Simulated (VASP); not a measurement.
```
MgS
1.0
    0.00000     2.84633     2.84633
    2.84633     0.00000     2.84633
    2.84633     2.84633     0.00000
Mg S
1 1
Direct
  0.00000   0.00000   0.00000
  0.75000   0.75000   0.75000
```

Computed with PBE GGA, VASP's PBE PAW potentials (set 64) (plane waves; VASP 6.6.1). Settings: 400 eV cut-off, 6×6×6 Γ-centred mesh, Gaussian smearing of 0.050 eV, potentials Mg S.

Predict the energy per atom (σ→0).

```yaml
energy per atom (σ→0): -4.236 eV/atom
```

The structure comes from a computed database's MgS entry (F-43m); how it stands against other phases isn't given here. It was relaxed first.
